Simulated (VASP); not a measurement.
## TiSnS4: relaxation of cell and atoms with PBE

Crystal: TiSnS4.

```
CELL_PARAMETERS angstrom
0.00000 3.95958 3.95958
3.95958 0.00000 3.95958
3.95958 3.95958 0.00000
ATOMIC_POSITIONS crystal
Ti 0.25000 0.25000 0.25000
Sn 0.50000 0.50000 0.50000
S 0.87387 0.87387 0.87387
S 0.87387 0.87387 0.37840
S 0.87387 0.37840 0.87387
S 0.37840 0.87387 0.87387
```

The cell was built by a generator and needn't be a form met in nature.

```yaml
Program: VASP 6.6.1
Task: relaxation of cell and atoms
Functional: PBE
Potentials_or_basis: VASP PAW PBE potentials, release 64 (Ti_sv, Sn_d, S)
Cutoff: 520 eV
k_mesh: 3 × 3 × 3
Occupations: gaussian, width 0.15 eV
Spin: no spin polarisation
Further_INCAR_settings: PREC = Normal; ALGO = Fast; EDIFF = 0.0001; IBRION = 2; EDIFFG = -0.08; NSW = 24; ISIF = 3
```

```json
{
 "Relaxed volume": "18.03 Å³/atom",
 "Relaxed cell": "a = 5.348 Å, b = 5.348 Å, c = 5.348 Å, α = 60.00°, β = 60.00°, γ = 60.00°",
 "Space group after relaxing (to 0.05 Å)": "F-43m (No. 216)",
 "Energy gained by relaxing": "73.3 meV/atom",
 "Ionic steps": "5",
 "Pressure after relaxing": "-0.2 GPa",
 "Largest force after relaxing": "0.036 eV/Å",
 "Band gap on the k mesh": "none (metal or under the smearing width)"
}
```

Forces in eV/Å, atoms in the order of the input:
```
Ti   0.000  0.000  0.000
Sn   0.000  0.000  0.000
S   -0.021 -0.021 -0.021
S    0.021  0.021 -0.021
S    0.021 -0.021  0.021
S   -0.021  0.021  0.021
```

The path:
```csv
step,energy change (eV),largest force (eV/Å),pressure (GPa),volume (Å³)
1,0.0000,0.1825,-7.41,124.16
2,-0.4305,0.1816,0.42,107.75
3,-0.4306,0.1925,-0.11,108.22
4,-0.4363,0.1228,-0.17,108.21
5,-0.4397,0.0364,-0.19,108.19
```

Final structure:
```cif
data_structure
_symmetry_space_group_name_H-M 'P 1'
_symmetry_Int_Tables_number 1
_cell_length_a 5.3485
_cell_length_b 5.3485
_cell_length_c 5.3485
_cell_angle_alpha 60.000
_cell_angle_beta 60.000
_cell_angle_gamma 60.000
_cell_volume 108.19
loop_
_atom_site_label
_atom_site_type_symbol
_atom_site_fract_x
_atom_site_fract_y
_atom_site_fract_z
_atom_site_occupancy
Ti1 Ti 0.25000 0.25000 0.25000 1
Sn1 Sn 0.50000 0.50000 0.50000 1
S1 S 0.87642 0.87642 0.87642 1
S2 S 0.87642 0.87642 0.37074 1
S3 S 0.87642 0.37074 0.87642 1
S4 S 0.37074 0.87642 0.87642 1
```

Levels at points of the mesh, in eV from the Fermi level:
| k point | band 23 | band 24 | band 25 | band 26 | band 27 | band 28 |
| --- | --- | --- | --- | --- | --- | --- |
| (0.00, 0.00, 0.00) | -0.63 | 1.01 | 1.01 | 1.01 | 1.06 | 1.14 |

Run time: 56 s on 1 thread of Intel(R) Xeon(R) Platinum 8488C (Sapphire Rapids), with other jobs on the host, peak memory 0.18 GiB.

Caveat: the k mesh is coarse (spacing up to 0.46 Å⁻¹), so the values aren't converged; the relaxation stopped at a loose force limit of 0.08 eV/Å, so its end isn't a converged minimum.
